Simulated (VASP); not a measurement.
A convergence study with VASP on Cr (bcc, AFM order): one setting is varied, all else stays as given below, so the limit is that of these other settings. The cell's lengths are 1 % over those of the tabulated start and one atom is moved, so it is off equilibrium.

```
Cr
1.0
    2.90880     0.00000     0.00000
    0.00000     2.90880     0.00000
    0.00000     0.00000     2.90880
Cr
2
Cartesian
  0.00000   0.00000   0.00000
  1.51500   1.45440   1.45440
```
Starting moments (μB, in the order of the record's atoms Cr Cr): 1.5 -1.5.

The numbers are results of PBE GGA, VASP's PBE PAW potentials (set 64) (plane waves; VASP), not measurements. The tightest run used: 1000 eV cut-off, 14×14×14 Γ-centred mesh, first-order Methfessel-Paxton smearing of 0.10 eV, potentials Cr_pv.

The reference is ENCUT = 1000, which took about 10 core-minutes. Costs are core time on shared hosts, one run each; read them as rough ratios.

Of the settings ENCUT = 150; ENCUT = 200; ENCUT = 250; ENCUT = 300; ENCUT = 350; ENCUT = 400; ENCUT = 450; ENCUT = 500; ENCUT = 550; ENCUT = 600; ENCUT = 650; ENCUT = 700; ENCUT = 750; ENCUT = 800; ENCUT = 850; ENCUT = 1000, which is the lowest that keeps the difference from the reference in the stress, largest component (GPa) within 0.5 from there on, and what does it cost?

ENCUT = 500; its cost over the reference is within a factor of 2.
| setting | difference in the stress, largest component (GPa) | cost over the reference |
|---|---|---|
| ENCUT = 150 | 1140.29 | about 1/10 |
| ENCUT = 200 | 212.76 | about 1/7 |
| ENCUT = 250 | 28.00 | about 1/6 |
| ENCUT = 300 | 1.09 | about 1/7 |
| ENCUT = 350 | 0.78 | about 1/4 |
| ENCUT = 400 | 1.50 | about 1/4 |
| ENCUT = 450 | 0.84 | about 1/3 |
| ENCUT = 500 | 0.17 | within a factor of 2 |
| ENCUT = 550 | 0.01 | within a factor of 2 |
| ENCUT = 600 | 0.07 | about 1/2 |
| ENCUT = 650 | 0.14 | about 1/2 |
| ENCUT = 700 | 0.12 | within a factor of 2 |
| ENCUT = 750 | 0.05 | within a factor of 2 |
| ENCUT = 800 | 0.00 | within a factor of 2 |
| ENCUT = 850 | 0.02 | within a factor of 2 |
| ENCUT = 1000 | 0.00 | reference |

Left out are rungs that failed or repeat a setting and relaxations that didn't move; long series are thinned to 24 rows.

The compound is Cr in the bcc, AFM order structure. The cell was not relaxed at this level, it is distorted from the ideal structure. The spin order is the one that the start imposed; others were not tried in this run.
